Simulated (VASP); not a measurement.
# ZrCu (Fm-3m) in VASP: single point with PBE

Aim: the single point of ZrCu with PBE.

All numbers are computed with VASP 6.6.1; they aren't measurements. Logs are shortened: lines on timing, memory, paths and dates and some standing lists are left out, and cuts for length are marked.

## Step 1: Starting point

It takes space group Fm-3m (No. 225, cubic). Conventional cell: a = 5.192 Å, b = 5.192 Å, c = 5.192 Å, α = 90.00°, β = 90.00°, γ = 90.00°. Zr (site symmetry m-3m) has 6 Cu at 2.60 Å as nearest neighbours. Cu (site symmetry m-3m) is surrounded by 6 Zr at 2.60 Å.

The cell was built by a generator and needn't be a form met in nature.

## Step 2: Single point, PBE

Input file INCAR:

```
ALGO     = Normal         # electronic algorithm
EDIFF    = 1E-6           # SCF threshold, eV
ENCUT    = 520            # plane-wave cutoff, eV
GGA      = PE             # functional
ISIF     = 2              # what is computed and relaxed
ISMEAR   = 0              # smearing method
LASPH    = T              # aspherical terms in the spheres
LCHARG   = F              # write CHGCAR
LREAL    = F              # projectors in reciprocal space
LWAVE    = F              # write WAVECAR
NBANDS   = 18             # bands
NELM     = 100            # most SCF steps
PREC     = Accurate       # precision mode
SIGMA    = 0.1            # smearing width, eV
```

Input file KPOINTS:

```
k-points
0
Gamma
  6 6 6
```

Input file POSCAR:

```
ZrCu
1.0
    0.0000000000      2.5962415345      2.5962415345
    2.5962415345      0.0000000000      2.5962415345
    2.5962415345      2.5962415345      0.0000000000
Zr Cu
1 1
Direct
    0.0000000000      0.0000000000      0.0000000000
    0.5000000000      0.5000000000      0.5000000000
```

Potentials or basis: VASP PAW PBE potentials, release 64 (Zr_sv, Cu).

On the command line:

```bash
$ cat potpaw_PBE.64/Zr_sv/POTCAR potpaw_PBE.64/Cu/POTCAR > POTCAR
$ mpirun -np 1 vasp_std > vasp.out
```

OUTCAR:

```text
EDIFF = 1E-6
   ENCUT = 520
   GGA = PE
   ISIF = 2
   ISMEAR = 0
   LASPH = T
   LREAL = F
   NELM = 100
   PREC = Accurate

 ion  position               nearest neighbor table
   1  0.000  0.000  0.000-   2 2.60   2 2.60   2 2.60   2 2.60   2 2.60   2 2.60
   2  0.500  0.500  0.500-   1 2.60   1 2.60   1 2.60   1 2.60   1 2.60   1 2.60

  LATTYP: Found a face centered cubic cell.
 ALAT       =     5.1924830690

  Lattice vectors:

 A1 = (   0.0000000000,   2.5962415345,   2.5962415345)
 A2 = (   2.5962415345,   0.0000000000,   2.5962415345)
 A3 = (   2.5962415345,   2.5962415345,   0.0000000000)

Analysis of symmetry for initial positions (statically):
=====================================================================
 Subroutine PRICEL returns:
 Original cell was already a primitive cell.

 Routine SETGRP: Setting up the symmetry group for a
 face centered cubic supercell.

 Subroutine GETGRP returns: Found 48 space group operations
 (whereof 48 operations were pure point group operations)
 out of a pool of 48 trial point group operations.

The static configuration has the point symmetry O_h .

Analysis of symmetry for dynamics (positions and initial velocities):
=====================================================================
 Subroutine PRICEL returns:
 Original cell was already a primitive cell.

 Routine SETGRP: Setting up the symmetry group for a
 face centered cubic supercell.

 Subroutine GETGRP returns: Found 48 space group operations
 (whereof 48 operations were pure point group operations)
 out of a pool of 48 trial point group operations.

The dynamic configuration has the point symmetry O_h .

 Subroutine INISYM returns: Found 48 space group operations
 (whereof 48 operations are pure point group operations),
 and found     1 'primitive' translations

----------------------------------------------------------------------------------------

                                     Primitive cell

  volume of cell :      34.9998

  direct lattice vectors                    reciprocal lattice vectors
     0.000000000  2.596241534  2.596241534    -0.192586088  0.192586088  0.192586088
     2.596241534  0.000000000  2.596241534     0.192586088 -0.192586088  0.192586088
     2.596241534  2.596241534  0.000000000     0.192586088  0.192586088 -0.192586088

  length of vectors
     3.671639989  3.671639989  3.671639989     0.333568889  0.333568889  0.333568889

  position of ions in fractional coordinates (direct lattice)
     0.000000000  0.000000000  0.000000000
     0.500000000  0.500000000  0.500000000

  ion indices of the primitive-cell ions
   primitive index   ion index
                 1           1
                 2           2

----------------------------------------------------------------------------------------

 KPOINTS: k-points

Automatic generation of k-mesh.
 Grid dimensions read from file:
 generate k-points for:    6    6    6

 Generating k-lattice:

  Cartesian coordinates                     Fractional coordinates (reciprocal lattice)
    -0.032097681  0.032097681  0.032097681     0.166666667  0.000000000  0.000000000
     0.032097681 -0.032097681  0.032097681     0.000000000  0.166666667  0.000000000
     0.032097681  0.032097681 -0.032097681     0.000000000  0.000000000  0.166666667

  Length of vectors
     0.055594815  0.055594815  0.055594815

  Shift w.r.t. Gamma in fractional coordinates (k-lattice)
     0.000000000  0.000000000  0.000000000

 Subroutine IBZKPT returns following result:
 ===========================================

 Found     16 irreducible k-points:

 Following reciprocal coordinates:
            Coordinates               Weight
  0.000000  0.000000  0.000000      1.000000
  0.166667  0.000000  0.000000      8.000000
  0.333333  0.000000  0.000000      8.000000
  0.500000  0.000000  0.000000      4.000000
  0.166667  0.166667  0.000000      6.000000
  0.333333  0.166667  0.000000     24.000000
[... 8 lines left out ...]
 -0.333333  0.333333  0.166667     24.000000
 -0.333333  0.500000  0.166667     12.000000
   k-points           NKPTS =     16   k-points in BZ     NKDIM =     16   number of bands    NBANDS=     18
   number of dos      NEDOS =    301   number of ions     NIONS =      2
   total plane-waves  NPLWV =  21952
   dimension x,y,z NGX =    28 NGY =   28 NGZ =   28
   dimension x,y,z NGXF=    56 NGYF=   56 NGZF=   56
   ions per type =               1   1
   NGX,Y,Z   is equivalent  to a cutoff of  12.68, 12.68, 12.68 a.u.
   NGXF,Y,Z  is equivalent  to a cutoff of  25.36, 25.36, 25.36 a.u.
 SYSTEM =  unknown system
   PREC   = accura    normal or accurate (medium, high low for compatibility)
   ISTART =      0    job   : 0-new  1-cont  2-samecut
   ICHARG =      2    charge: 1-file 2-atom 10-const
   ISPIN  =      1    spin polarized calculation?
   LNONCOLLINEAR =      F non collinear calculations
   LSORBIT =      F    spin-orbit coupling
   LASPH  =      T    aspherical Exc in radial PAW
   ENCUT  =  520.0 eV  38.22 Ry    6.18 a.u.   6.83  6.83  6.83*2*pi/ulx,y,z
   NELM   =    100;   NELMIN=  2; NELMDL= -5     # of ELM steps
   EDIFF  = 0.1E-05   stopping-criterion for ELM
   LREAL  =      F    real-space projection
   EDIFFG = 0.1E-04   stopping-criterion for IOM
   NSW    =      0    number of steps for IOM
   IBRION =     -1    ionic relax: 0-MD 1-quasi-New 2-CG
   NFREE  =      0    steps in history (QN), initial steepest desc. (CG)
   ISIF   =      2    stress and relaxation
   ISYM   =      2    0-nonsym 1-usesym 2-fastsym
   POTIM  = 0.5000    time-step for ionic-motion
   TEBEG  =    0.0;   TEEND  =   0.0 temperature during run
   PSTRESS=    0.0 pullay stress
   NELECT =      23.0000    total number of electrons
   NUPDOWN=      -1.0000    fix difference up-down
   EMIN   =  10.00;   EMAX   =-10.00  energy-range for DOS
   EFERMI =   0.00;   METHOD = LEGACY
   ISMEAR =     0;   SIGMA  =   0.10  broadening in eV -4-tet -1-fermi 0-gaus
   EFERMI_NEDOS =   21; number of points for ismear=-14 and -15
   IALGO  =     38    algorithm
   IMIX   =      4    mixing-type and parameters
     AMIX     =   0.40;   BMIX     =  1.00
     AMIX_MAG =   1.60;   BMIX_MAG =  1.00
  volume/ion in A,a.u.               =      17.50       118.10
  Fermi-wavevector in a.u.,A,eV,Ry     =   1.423297  2.689642 27.562352  2.025776
  Thomas-Fermi vector in A             =   2.543910
   LORBIT       =      0    0 simple, 1 ext, 2 COOP (PROOUT), +10 PAW based schemes
   GGA     = PE    functional components
   LHFCALC =     F    Hartree Fock is set to
   AEXX    =    0.0000 exact exchange contribution
   IVDW    =     0    specifies the selected vdW correction
   LEPSILON=     F    determine dielectric tensor
   LRPA    =     F    only Hartree local field effects (RPA)
 non-spin polarized calculation
 Gauss-broadening in eV      SIGMA  =   0.10
  energy-cutoff  :      520.00
  volume of cell :       35.00
 maximum number of plane-waves:       960
   NGX = 13   NGY = 13   NGZ = 13

 number of electron      22.9999993 magnetization

 Free energy of the ion-electron system (eV)
  ---------------------------------------------------
  ext. energy  EPLUGINS =         0.00000000
  ---------------------------------------------------
  free energy    TOTEN  =       -11.58450637 eV

  energy without entropy =      -11.56888727  energy(sigma->0) =      -11.57669682

 E-fermi :   8.5057     XC(G=0): -11.6186

 val. band max:        8.5026522874   @ k =  -0.3333   0.1667   0.0000
 cond. band min:       8.6079000886   @ k =   0.5000   0.3333   0.0000
 fundamental gap:      0.1052478012
 Fermi energy:         8.5056545033

 k-point     1 :       0.0000    0.0000    0.0000
  band No.  band energies     occupation
      1     -40.3870      2.00000
      2     -18.3038      2.00000
      3     -18.3038      2.00000
      4     -18.3038      2.00000
      5       1.4924      2.00000
      6       4.0803      2.00000
[... 10 lines left out ...]
     17      16.7089      0.00000
     18      16.7089      0.00000

 k-point     2 :       0.1667    0.0000    0.0000
  band No.  band energies     occupation
      1     -40.3801      2.00000
      2     -18.3795      2.00000
      3     -18.3166      2.00000
      4     -18.3166      2.00000
      5       2.0871      2.00000
      6       4.2377      2.00000
[... 10 lines left out ...]
     17      18.2061      0.00000
     18      18.2291      0.00000

 k-point     3 :       0.3333    0.0000    0.0000
  band No.  band energies     occupation
      1     -40.3664      2.00000
      2     -18.5273      2.00000
      3     -18.3421      2.00000
      4     -18.3421      2.00000
      5       3.6135      2.00000
      6       4.4381      2.00000
[... 10 lines left out ...]
     17      17.9723      0.00000
     18      20.5238      0.00000

 k-point     4 :       0.5000    0.0000    0.0000
  band No.  band energies     occupation
      1     -40.3596      2.00000
      2     -18.5996      2.00000
      3     -18.3548      2.00000
      4     -18.3548      2.00000
      5       4.4201      2.00000
      6       4.8001      2.00000
[... 10 lines left out ...]
     17      17.0765      0.00000
     18      19.8244      0.00000

 k-point     5 :       0.1667    0.1667    0.0000
  band No.  band energies     occupation
      1     -40.3780      2.00000
      2     -18.3823      2.00000
      3     -18.3301      2.00000
      4     -18.3301      2.00000
      5       2.2367      2.00000
      6       4.1534      2.00000
[... 10 lines left out ...]
     17      16.9126      0.00000
     18      17.9887      0.00000

 k-point     6 :       0.3333    0.1667    0.0000
  band No.  band energies     occupation
      1     -40.3669      2.00000
      2     -18.4862      2.00000
      3     -18.3589      2.00000
      4     -18.3558      2.00000
      5       3.3131      2.00000
      6       4.1319      2.00000
[... 10 lines left out ...]
     17      17.4740      0.00000
     18      18.7044      0.00000

 k-point     7 :       0.5000    0.1667    0.0000
  band No.  band energies     occupation
      1     -40.3578      2.00000
      2     -18.5672      2.00000
      3     -18.3929      2.00000
      4     -18.3680      2.00000
      5       4.3377      2.00000
      6       4.5259      2.00000
[... 10 lines left out ...]
     17      17.7240      0.00000
     18      18.2233      0.00000

 k-point     8 :      -0.3333    0.1667    0.0000
  band No.  band energies     occupation
      1     -40.3600      2.00000
      2     -18.5465      2.00000
      3     -18.3983      2.00000
      4     -18.3546      2.00000
      5       4.1446      2.00000
      6       4.4628      2.00000
[... 10 lines left out ...]
     17      17.3484      0.00000
     18      18.4984      0.00000

 k-point     9 :      -0.1667    0.1667    0.0000
  band No.  band energies     occupation
      1     -40.3711      2.00000
      2     -18.4535      2.00000
      3     -18.3600      2.00000
      4     -18.3289      2.00000
      5       2.9415      2.00000
      6       4.3160      2.00000
[... 10 lines left out ...]
     17      16.8840      0.00000
     18      19.3358      0.00000

 k-point    10 :       0.3333    0.3333    0.0000
  band No.  band energies     occupation
      1     -40.3608      2.00000
      2     -18.5129      2.00000
      3     -18.3818      2.00000
      4     -18.3818      2.00000
      5       3.5989      2.00000
      6       3.8121      2.00000
[... 10 lines left out ...]
     17      15.3269      0.00000
     18      17.7743      0.00000

 k-point    11 :       0.5000    0.3333    0.0000
  band No.  band energies     occupation
      1     -40.3543      2.00000
      2     -18.5418      2.00000
      3     -18.4276      2.00000
      4     -18.3942      2.00000
      5       3.8743      2.00000
      6       4.3215      2.00000
[... 10 lines left out ...]
     17      15.4052      0.00000
     18      16.5236      0.00000

 k-point    12 :      -0.3333    0.3333    0.0000
  band No.  band energies     occupation
      1     -40.3539      2.00000
      2     -18.5039      2.00000
      3     -18.4913      2.00000
      4     -18.3807      2.00000
      5       4.2252      2.00000
      6       4.4994      2.00000
[... 10 lines left out ...]
     17      15.4916      0.00000
     18      17.5908      0.00000

 k-point    13 :       0.5000    0.5000    0.0000
  band No.  band energies     occupation
      1     -40.3526      2.00000
      2     -18.5658      2.00000
      3     -18.4072      2.00000
      4     -18.4072      2.00000
      5       3.6411      2.00000
      6       4.1455      2.00000
[... 10 lines left out ...]
     17      12.8868      0.00000
     18      15.6032      0.00000

 k-point    14 :       0.5000    0.3333    0.1667
  band No.  band energies     occupation
      1     -40.3582      2.00000
      2     -18.5227      2.00000
      3     -18.4188      2.00000
      4     -18.3760      2.00000
      5       4.0664      2.00000
      6       4.1456      2.00000
[... 10 lines left out ...]
     17      15.2451      0.00000
     18      17.9910      0.00000

 k-point    15 :      -0.3333    0.3333    0.1667
  band No.  band energies     occupation
      1     -40.3539      2.00000
      2     -18.5280      2.00000
      3     -18.4547      2.00000
      4     -18.3931      2.00000
      5       4.4064      2.00000
      6       4.4404      2.00000
[... 10 lines left out ...]
     17      16.0172      0.00000
     18      17.0545      0.00000

 k-point    16 :      -0.3333    0.5000    0.1667
  band No.  band energies     occupation
      1     -40.3522      2.00000
      2     -18.5269      2.00000
      3     -18.4476      2.00000
      4     -18.4187      2.00000
      5       4.0215      2.00000
      6       4.3984      2.00000
[... 10 lines left out ...]
     17      14.2612      0.00000
     18      16.2490      0.00000

------------------------ aborting loop because EDIFF is reached ----------------------------------------

  FORCE on cell =-STRESS in cart. coord.  units (eV):
  Direction    XX          YY          ZZ          XY          YZ          ZX
  --------------------------------------------------------------------------------------
  -------------------------------------------------------------------------------------
  Total        2.8762119      2.8762119      2.8762119      0.0000000      0.0000000     -0.0000000
  in kB      131.6637377    131.6637377    131.6637377      0.0000000      0.0000000     -0.0000000
  external PRESSURE =     131.6637377 kB  Pullay stress =       0.0000000 kB

 VOLUME and BASIS-vectors are now :
 -----------------------------------------------------------------------------
  energy-cutoff  :      520.00
  volume of cell :       35.00
      direct lattice vectors                 reciprocal lattice vectors
     0.000000000  2.596241534  2.596241534    -0.192586088  0.192586088  0.192586088
     2.596241534  0.000000000  2.596241534     0.192586088 -0.192586088  0.192586088
     2.596241534  2.596241534  0.000000000     0.192586088  0.192586088 -0.192586088

 POSITION                                       TOTAL-FORCE (eV/Angst)
 -----------------------------------------------------------------------------------
      0.00000      0.00000      0.00000         0.000000     -0.000000      0.000000
      2.59624      2.59624      2.59624        -0.000000      0.000000     -0.000000
 -----------------------------------------------------------------------------------
    total drift:                                0.000000      0.000000      0.000000

  FREE ENERGIE OF THE ION-ELECTRON SYSTEM (eV)
  ---------------------------------------------------
  free  energy   TOTEN  =       -11.5845063691 eV

  energy  without entropy=      -11.5688872720  energy(sigma->0) =      -11.57669682
```

Run time: 12 s. Hardware: 1 thread of Intel Xeon Platinum 8375C at 2.90GHz (Ice Lake), shared host; peak memory 0.16 GiB.

What came out:

```yaml
Free_energy: -11.5845 eV
Pressure: 13.2 GPa
Band_gap_on_the_k_mesh: none (metal or under the smearing width)
```
